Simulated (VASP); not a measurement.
**Sc2I with vdW-DF-cx: from relaxation to properties**

Aim: relax Sc2I, then compute properties on the relaxed cell. The steps: rough relaxation of the start cell, relaxing cell and atoms (vdW-DF-cx), single point with fields (vdW-DF-cx), band structure (vdW-DF-cx), density of states (vdW-DF-cx), volume scan with vdW-DF-cx, fit for vdW-DF-cx, optical spectrum (vdW-DF-cx) and band structure (TB-mBJ). The cell is invented: other elements were put on sites of a known structure type. It may not be a known or stable phase. The atoms of the start are displaced at random from the sites of a P-3m1 cell.

Main program and level: VASP 6.6.1; vdW-DF-cx; plane waves and PAW (Sc_sv, I), in the first sound run; inputs show where later runs differ.

## 1. Set-up

Before any relaxation, the start is as follows. Symmetry: P1, No. 1, triclinic system. Conventional cell: a = 3.611 Å, b = 3.611 Å, c = 6.006 Å, α = 90.00°, β = 90.00°, γ = 120.00°. Nearest to Sc lie 3 I at 2.59 to 2.63 Å. Sc has 3 I at 2.56 to 2.59 Å nearest. I has 6 Sc at 2.56 to 2.63 Å nearest. Farther neighbours and most contacts between anions are not listed.

As a file:

```
Sc I
1.0
     3.61126    0.00000    0.00000
    -1.80563    3.12744    0.00000
     0.00000    0.00000    6.00600
Sc I
2 1
Direct
  0.66205 0.32844 0.28589
  0.00156 0.00784 0.77290
  0.32783 0.66878 0.02473
```

## 2. Rough relaxation of the start cell

The start is only an estimate, so a cheap relaxation brings it near a minimum before any careful run. vdW-DF-cx takes its exchange from the same plasmon model as its correlation. LUSE_VDW switches on a nonlocal correlation term for dispersion.

Contents of INCAR:

```
SYSTEM = Sc2I
PREC = Normal
ENCUT = 400
EDIFF = 1E-05
NELM = 60
ISMEAR = -1
SIGMA = 0.05
LREAL = .FALSE.
ALGO = Fast
GGA = CX
AGGAC = 0
LUSE_VDW = .TRUE.
LASPH = .TRUE.
NBANDS = 20
LORBIT = 11
LWAVE = .FALSE.
LCHARG = .FALSE.
IBRION = 2
NSW = 40
ISIF = 3
EDIFFG = -0.04
```

Contents of POSCAR:

```
Sc2I
1.0
    3.6112583600      0.0000000000      0.0000000000
   -1.8056291800      3.1274414800      0.0000000000
    0.0000000000      0.0000000000      6.0059962400
Sc I
2 1
Direct
    0.6620500000      0.3284430000      0.2858910000
    0.0015590000      0.0078440000      0.7729020000
    0.3278290000      0.6687790000      0.0247310000
```

Contents of KPOINTS:

```
Automatic mesh
0
Gamma
5 5 3
0 0 0
```

PAW data sets: Sc_sv and I (PBE family, release 64).

Launch:

```console
$ mpirun -np 1 vasp_std
```

Output:

```text
[banner, memory and clock lines left out]
running    1 mpi-ranks, on    1 nodes
 distrk:  each k-point on    1 cores,    1 groups
 distr:  one band on    1 cores,    1 groups

 POSCAR found type information on POSCAR ScI
 POSCAR found :  2 types and       3 ions
|                                                                             |
|               ----> ADVICE to this user running VASP <----                  |
|                                                                             |
|     You have switched on vdW-DFT.                                           |
|     This routine was written and supplied by Jiri Klimes. We recommend      |
|     that you carefully read and cite the following publications:            |
|       J. Klimes, D.R. Bowler, A. Michelides                                 |
|          J. Phys.: Cond Matt. 22 022201 (2010)                              |
|       J. Klimes, D.R. Bowler, A. Michelides                                 |
|          Phys. Rev. B. 83, 195131 (2011)                                    |
|     and references therein.                                                 |
|                                                                             |

|                                                                             |
|               ----> ADVICE to this user running VASP <----                  |
|                                                                             |
|     You enforced a specific xc type in the INCAR file but a different       |
|     [... a line on the potential file left out ...]
|     I HOPE YOU KNOW WHAT YOU ARE DOING!                                     |
|                                                                             |

 LDA part: xc-table for (Slater+PW92), standard interpolation
 POSCAR, INCAR and KPOINTS ok, starting setup
 FFT: planning ... GRIDC
 FFT: planning ... GRID_SOFT
 FFT: planning ... GRID
 WAVECAR not read
 entering main loop
       N       E                     dE             d eps       ncg     rms          rms(c)
DAV:   1     0.415727943290E+03    0.41573E+03   -0.11896E+04  1520   0.119E+03
DAV:   2     0.169395517390E+02   -0.39879E+03   -0.39195E+03  2152   0.574E+02
DAV:   3    -0.691265984483E+01   -0.23852E+02   -0.23267E+02  2420   0.160E+02
DAV:   4    -0.757482583483E+01   -0.66217E+00   -0.65313E+00  2536   0.215E+01
DAV:   5    -0.758617128917E+01   -0.11345E-01   -0.11312E-01  2588   0.297E+00    0.129E+01
RMM:   6    -0.628348246371E+01    0.13027E+01   -0.21151E+00  1621   0.187E+01    0.507E+00
RMM:   7    -0.638813690230E+01   -0.10465E+00   -0.48370E+00  1859   0.137E+01    0.205E+00
RMM:   8    -0.635989378937E+01    0.28243E-01   -0.42774E-01  1815   0.581E+00    0.174E+00
RMM:   9    -0.634926496161E+01    0.10629E-01   -0.13425E-01  1792   0.263E+00    0.127E+00
RMM:  10    -0.633671265119E+01    0.12552E-01   -0.78364E-02  1810   0.264E+00    0.293E-01
RMM:  11    -0.633695451023E+01   -0.24186E-03   -0.16594E-02  1891   0.967E-01    0.198E-01
RMM:  12    -0.633654443220E+01    0.41008E-03   -0.45786E-03  1845   0.542E-01    0.113E-01
RMM:  13    -0.633656100262E+01   -0.16570E-04   -0.19126E-03  1974   0.387E-01    0.371E-02
RMM:  14    -0.633659596731E+01   -0.34965E-04   -0.50985E-04  1808   0.179E-01    0.162E-02
RMM:  15    -0.633661584198E+01   -0.19875E-04   -0.21781E-04  1562   0.116E-01    0.124E-02
RMM:  16    -0.633662303929E+01   -0.71973E-05   -0.83977E-05  1229   0.857E-02
   1 F= -.63366230E+01 E0= -.63225058E+01  d E =-.633662E+01
 curvature:   0.00 expect dE= 0.000E+00 dE for cont linesearch  0.000E+00
 trial: gam= 0.00000 g(F)=  0.129E+01 g(S)=  0.300E+01 ort = 0.000E+00 (trialstep = 0.100E+01)
 search vector abs. value=  0.429E+01
 bond charge predicted
       N       E                     dE             d eps       ncg     rms          rms(c)
DAV:   1    -0.389472726969E+02   -0.32611E+02   -0.12075E+03  1996   0.420E+02    0.412E+01
RMM:   2    -0.129109353693E+02    0.26036E+02   -0.10283E+02  1737   0.147E+02    0.279E+01
RMM:   3    -0.701881859195E+01    0.58921E+01   -0.79172E+01  2054   0.635E+01    0.171E+01
RMM:   4    -0.726723596496E+01   -0.24842E+00   -0.66621E+01  2051   0.445E+01    0.672E+00
RMM:   5    -0.706109509103E+01    0.20614E+00   -0.19494E+01  1844   0.225E+01    0.599E+00
RMM:   6    -0.700960864793E+01    0.51486E-01   -0.87304E+00  1918   0.159E+01    0.569E+00
RMM:   7    -0.726370687714E+01   -0.25410E+00   -0.31946E+00  1875   0.853E+00    0.355E+00
RMM:   8    -0.712361751684E+01    0.14009E+00   -0.46935E+00  1893   0.161E+01    0.230E+00
RMM:   9    -0.715558726193E+01   -0.31970E-01   -0.11411E+00  1944   0.582E+00    0.174E+00
RMM:  10    -0.713959906999E+01    0.15988E-01   -0.64800E-01  1968   0.323E+00    0.124E+00
RMM:  11    -0.717630192631E+01   -0.36703E-01   -0.31021E-01  2130   0.147E+00    0.127E+00
RMM:  12    -0.720146188972E+01   -0.25160E-01   -0.21120E-01  2162   0.904E-01    0.166E+00
RMM:  13    -0.718751179087E+01    0.13950E-01   -0.28138E-01  2016   0.315E+00    0.583E-01
RMM:  14    -0.719717998615E+01   -0.96682E-02   -0.16190E-01  1935   0.153E+00    0.445E-01
RMM:  15    -0.720299605444E+01   -0.58161E-02   -0.61932E-02  1851   0.643E-01    0.434E-01
RMM:  16    -0.720720165932E+01   -0.42056E-02   -0.41032E-02  1921   0.442E-01    0.476E-01
RMM:  17    -0.720910966334E+01   -0.19080E-02   -0.20819E-02  1804   0.334E-01    0.461E-01
RMM:  18    -0.720932633853E+01   -0.21668E-03   -0.12935E-02  1730   0.241E-01    0.472E-01
RMM:  19    -0.720672128373E+01    0.26051E-02   -0.14983E-02  2286   0.892E-01    0.350E-01
RMM:  20    -0.720624063821E+01    0.48065E-03   -0.57063E-03  1896   0.328E-01    0.347E-01
RMM:  21    -0.720637400882E+01   -0.13337E-03   -0.25965E-03  1620   0.148E-01    0.354E-01
RMM:  22    -0.720659922658E+01   -0.22522E-03   -0.15021E-03  1516   0.132E-01    0.393E-01
RMM:  23    -0.720645900890E+01    0.14022E-03   -0.10242E-03  1547   0.131E-01    0.328E-01
RMM:  24    -0.720587181241E+01    0.58720E-03   -0.17826E-03  2103   0.330E-01    0.155E-01
RMM:  25    -0.720586763458E+01    0.41778E-05   -0.96973E-04  1761   0.127E-01    0.127E-01
RMM:  26    -0.720589002830E+01   -0.22394E-04   -0.26819E-04  1307   0.732E-02    0.124E-01
RMM:  27    -0.720586812822E+01    0.21900E-04   -0.30745E-04  1367   0.806E-02    0.884E-02
RMM:  28    -0.720587110485E+01   -0.29766E-05   -0.18534E-04  1551   0.930E-02    0.189E-02
RMM:  29    -0.720587521559E+01   -0.41107E-05   -0.15460E-04  1353   0.673E-02    0.174E-02
RMM:  30    -0.720588393897E+01   -0.87234E-05   -0.59003E-05  1175   0.541E-02
   2 F= -.72058839E+01 E0= -.71852940E+01  d E =-.869261E+00
[... from here on, the cycles between the ionic steps are left out ...]
   3 F= -.74677612E+01 E0= -.74487319E+01  d E =-.113114E+01
   4 F= -.77295779E+01 E0= -.77099573E+01  d E =-.261817E+00
   5 F= -.80195351E+01 E0= -.80025631E+01  d E =-.551774E+00
   6 F= -.80550084E+01 E0= -.80384069E+01  d E =-.587247E+00
   7 F= -.80671422E+01 E0= -.80503192E+01  d E =-.599381E+00
   8 F= -.82275612E+01 E0= -.82116272E+01  d E =-.160419E+00
   9 F= -.82620315E+01 E0= -.82455389E+01  d E =-.194889E+00
  10 F= -.84239965E+01 E0= -.84067668E+01  d E =-.161965E+00
  11 F= -.84321629E+01 E0= -.84146959E+01  d E =-.170131E+00
  12 F= -.84510568E+01 E0= -.84341625E+01  d E =-.188939E-01
  13 F= -.84528381E+01 E0= -.84361842E+01  d E =-.206751E-01
 curvature:  -0.70 expect dE=-0.275E-02 dE for cont linesearch -0.269E-05
 trial: gam= 0.11988 g(F)=  0.155E-02 g(S)=  0.240E-02 ort = 0.340E-03 (trialstep = 0.105E+01)
 search vector abs. value=  0.446E-02
 bond charge predicted
       N       E                     dE             d eps       ncg     rms          rms(c)
DAV:   1    -0.846627416245E+01   -0.13439E-01   -0.11452E+00  2320   0.214E+01    0.874E-01
RMM:   2    -0.845342447743E+01    0.12850E-01   -0.79113E-02  1643   0.317E+00    0.303E-01
RMM:   3    -0.845476881335E+01   -0.13443E-02   -0.46032E-02  2073   0.175E+00    0.132E-01
RMM:   4    -0.845499313788E+01   -0.22432E-03   -0.59997E-03  2024   0.672E-01    0.878E-02
RMM:   5    -0.845497743553E+01    0.15702E-04   -0.90205E-04  2022   0.252E-01    0.692E-02
RMM:   6    -0.845497086726E+01    0.65683E-05   -0.28028E-04  1633   0.157E-01    0.240E-02
RMM:   7    -0.845497894978E+01   -0.80825E-05   -0.97833E-05  1347   0.892E-02
  14 F= -.84549789E+01 E0= -.84384483E+01  d E =-.214090E-02
 trial-energy change:   -0.002141  1 .order   -0.002070   -0.004177    0.000038
 step:   1.0374(harm=  1.0365)  dis= 0.00944  next Energy=    -8.454979 (dE=-0.214E-02)
 reached required accuracy - stopping structural energy minimisation
```

Wall time 4.1 min (1 MPI rank of Intel Xeon 6975P-C (Granite Rapids), shared host); peak memory 0.27 GiB.

The logs omit lines about the potential files and the build; timing stands in the text.

OUTCAR, selected parts (step 2):

```text
ion  position               nearest neighbor table
   1  0.662  0.328  0.286-   3 2.59   3 2.61   3 2.63
   2  0.002  0.008  0.773-   3 2.56   3 2.57   3 2.59
   3  0.328  0.669  0.025-   2 2.56   2 2.57   1 2.59   2 2.59   1 2.61   1 2.63

  LATTYP: Found a hexagonal cell.
 ALAT       =     3.6112583600
 C/A-ratio  =     1.6631311419

 Subroutine GETGRP returns: Found  1 space group operations
 (whereof  1 operations were pure point group operations)

The static configuration has the point symmetry C_1 .

 Found     38 irreducible k-points:

   k-points           NKPTS =     38   k-points in BZ     NKDIM =     38   number of bands    NBANDS=     20

   dimension x,y,z NGX =    18 NGY =   18 NGZ =   30
   dimension x,y,z NGXF=    36 NGYF=   36 NGZF=   60

   ENCUT  =  400.0 eV  29.40 Ry    5.42 a.u.   5.89  5.89  9.79*2*pi/ulx,y,z

   NELECT =      29.0000    total number of electrons

 k-points in reciprocal lattice and weights: Automatic mesh
   0.00000000  0.00000000  0.00000000       0.013
   0.20000000 -0.00000000  0.00000000       0.027
   0.00000000  0.20000000  0.00000000       0.027
  -0.20000000  0.20000000  0.00000000       0.027
   0.40000000 -0.00000000  0.00000000       0.027
   0.00000000  0.40000000  0.00000000       0.027
  -0.40000000  0.40000000  0.00000000       0.027
   0.20000000  0.20000000  0.00000000       0.027
  -0.20000000  0.40000000  0.00000000       0.027
[...]
0.20000000  0.40000000  0.33333333       0.027
  -0.40000000 -0.40000000  0.33333333       0.027

 average (electrostatic) potential at core
       1 -45.1938       2 -45.1988       3 -91.7652

 E-fermi :   5.8660

 k-point     1 :       0.0000    0.0000    0.0000
  band No.  band energies     occupation
    ...
     10      -0.5246      2.00000
     11       2.4889      2.00000
     12       3.7601      2.00000
     13       3.7612      2.00000
     14       5.4549      1.99946
     15       6.8580      0.00000
     16       6.8587      0.00000
     17       7.1537      0.00000
     18       7.1558      0.00000
     19       7.4180      0.00000
    ...

 k-point     2 :       0.2000   -0.0000    0.0000
  band No.  band energies     occupation
    ...
     10      -0.1637      2.00000
     11       1.5195      2.00000
     12       3.2188      2.00000
     13       3.2213      2.00000
     14       5.5263      1.99777
     15       6.5454      0.00000
     16       7.0281      0.00000
     17       7.0994      0.00000
     18       7.4305      0.00000
     19       7.4584      0.00000
    ...

 k-point     3 :       0.0000    0.2000    0.0000
  band No.  band energies     occupation
    ...
     10      -0.1637      2.00000
     11       1.5192      2.00000
     12       3.2188      2.00000
     13       3.2213      2.00000
     14       5.5256      1.99779
     15       6.5450      0.00000
     16       7.0263      0.00000
     17       7.0978      0.00000
     18       7.4356      0.00000
     19       7.4595      0.00000
    ...

Total vdW correction in eV:      4.8300620

  Total        0.0031841      0.0060683     -0.0835947     -0.0004073      0.0032567     -0.0001571
  in kB        0.0668140      0.1273361     -1.7541325     -0.0085469      0.0683385     -0.0032970
  external PRESSURE =      -0.5199941 kB  Pullay stress =       0.0000000 kB

  energy-cutoff  :      400.00
  volume of cell :       76.35
      direct lattice vectors                 reciprocal lattice vectors
     3.600871908  0.000088318  0.000073311     0.277706585  0.160357016 -0.000018114
    -1.800359835  3.117866469 -0.001001567    -0.000007866  0.320727593 -0.000030587
     0.000069090  0.000648577  6.800733853    -0.000002995  0.000045506  0.147042950

 POSITION                                       TOTAL-FORCE (eV/Angst)
 -----------------------------------------------------------------------------------
      1.78585      1.04336      2.44183         0.003956      0.006422      0.000719
      3.58617      0.00809      4.73493         0.003614     -0.008532      0.011148
     -0.01052      2.08309      0.19113        -0.007570      0.002109     -0.011867
 -----------------------------------------------------------------------------------
    total drift:                                0.001051     -0.000300     -0.002358

  FREE ENERGIE OF THE ION-ELECTRON SYSTEM (eV)
  ---------------------------------------------------
  free  energy   TOTEN  =        -8.4549789498 eV

  energy  without entropy=       -8.4219177286  energy(sigma->0) =       -8.43844834

Total vdW correction in eV:      4.8302503

 reached required accuracy - stopping structural energy minimisation

 total charge
# of ion       s       p       d       tot
------------------------------------------
    1        2.229   6.091   1.030   9.351
    2        2.229   6.091   1.029   9.349
    3        1.503   2.825   0.052   4.379
--------------------------------------------------
tot          5.961  15.007   2.111  23.079

[... 3 further parts left out ...]
```

CONTCAR:

```
Sc2I
   1.00000000000000
     3.6008719079152574    0.0000883181357642    0.0000733111580239
    -1.8003598352424499    3.1178664691698885   -0.0010015669757763
     0.0000690901065942    0.0006485768764010    6.8007338529979728
  Sc              I
     2     1
Direct
     0.6632089557749801    0.3345458820915929    0.3590965639034755
     0.9971146950731967    0.0024212118416216    0.6962277613456123
     0.3311143491518254    0.6680989060667848    0.0281996747509165
```

This run has no spin polarisation. Its electron count is odd, so without a moment it is a metal by construction. The k-mesh is coarse for a metal. This relaxation is a rough one on cheap settings, only to bring the start near its minimum. The PAW data sets were made with PBE, which is usual practice but a small mismatch for other functionals. After so large a change of volume the plane waves of the start cell no longer fit, so the final stress carries a basis-set error.

Relaxation path:

```
step  energy less that of the first step (eV)  largest force (eV/Å)  pressure (GPa)  volume (Å³)
   1                                   0.0000                3.8650           18.41        67.83
   2                                  -0.8693                1.0852           -7.59        96.62
   3                                  -1.1311                1.4462           -2.72        84.55
   4                                  -1.3930                1.4129           -1.98        81.44
   5                                  -1.6829                0.2710            4.07        72.53
   6                                  -1.7184                0.7925            1.35        75.61
   7                                  -1.7305                0.5256            2.20        74.57
   8                                  -1.8909                0.2578            1.32        75.27
   9                                  -1.9254                0.8705            1.08        75.69
  10                                  -2.0874                0.5284           -0.59        77.62
  11                                  -2.0955                0.4531           -0.93        78.10
  12                                  -2.1144                0.2272            0.04        76.40
  13                                  -2.1162                0.1346            0.47        75.72
  14                                  -2.1184                0.0145           -0.05        76.35
```

| cell as run | before | after | change |
| --- | --- | --- | --- |
| a (Å) | 3.611 | 3.601 | -0.3 % |
| b (Å) | 3.611 | 3.600 | -0.3 % |
| c (Å) | 6.006 | 6.801 | +13.2 % |
| α (°) | 90.00 | 90.01 | +0.0 % |
| volume (Å³/atom) | 22.61 | 25.45 | +12.6 % |

The atoms that moved most (Å, as changes of fractional coordinates times the final cell):

```csv
atom,dx,dy,dz,length
Sc2,-0.006,-0.017,-0.521,0.522
Sc1,-0.007,0.019,0.498,0.498
I3,0.013,-0.002,0.024,0.027
```

The relaxed structure:

```cif
data_structure
_symmetry_space_group_name_H-M 'P 1'
_symmetry_Int_Tables_number 1
_cell_length_a 3.6009
_cell_length_b 3.6003
_cell_length_c 6.8007
_cell_angle_alpha 90.011
_cell_angle_beta 89.998
_cell_angle_gamma 120.002
_cell_volume 76.35
loop_
_atom_site_label
_atom_site_type_symbol
_atom_site_fract_x
_atom_site_fract_y
_atom_site_fract_z
_atom_site_occupancy
Sc1 Sc 0.66321 0.33455 0.35910 1
Sc2 Sc 0.99711 0.00242 0.69623 1
I3 I 0.33111 0.66810 0.02820 1
```

This step gave:

```
electrons                       : 29
bands                           : 20
irreducible k-points            : 38
symmetry operations             : 1
free energy (TOTEN)             : -8.455 eV
energy at zero smearing         : -8.438 eV
Fermi energy                    : 5.866 eV
pressure                        : -0.05200 GPa
metallic                        : yes
SCF cycles over all ionic steps : 168
```

It ends with a largest force of 0.014 eV/Å and a pressure of -0.05 GPa.

[end of part 1 of 6]

[Lines on the potential files, build, host, timing and source positions are cut from VASP's logs without a mark.]

[Logs are printed without paths, hosts, clocks, repeated set-up lines and the standing remarks that a program may print on its own settings, such as how far it seeks lower states.]

[Hosts, paths, dates, database ids (printed as entryN), source tags and the programs' standing remarks are cut or masked in the printed files.]

[A measured line is paired with the nearest computed mode of its activity, which favours agreement.]

[In band tables of VASP the shares of atoms and orbitals are scaled to a sum of 1 inside the atoms' spheres.]
